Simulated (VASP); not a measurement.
TiB (hypothetical zinc-blende cell, space group F-43m): computed properties

Method: r2SCAN meta-GGA, VASP's PBE PAW potentials (set 64) (plane waves; VASP).

```yaml
space_group: F-43m (216)
cell: a = b = c = 4.958 Å, α = β = γ = 90.00°
volume_per_atom: 15.23 Å³/atom
band gap (over mesh and band path): none (metal, semimetal or under 0.01 eV)
density: 3.20 g/cm³
```

```
CELL_PARAMETERS angstrom
      0.00000     2.47898     2.47898
      2.47898     0.00000     2.47898
      2.47898     2.47898     0.00000
ATOMIC_POSITIONS crystal
  Ti 0.25000 0.25000 0.25000
  B  0.00000 0.00000 0.00000
```

The structure comes from a measured TiB entry (F-43m) of the Crystallography Open Database, whose conditions weren't checked. It was relaxed first, which changed the volume by +64 %. So large a change means that the relaxed cell doesn't describe the measured crystal, and its lattice constant and density aren't those of real TiB, whose well-known phase is orthorhombic (FeB type, Pnma). Symmetry was kept, so distortions that lower it aren't found. The electron count is odd and the run is not spin-polarised, which forces a metal.
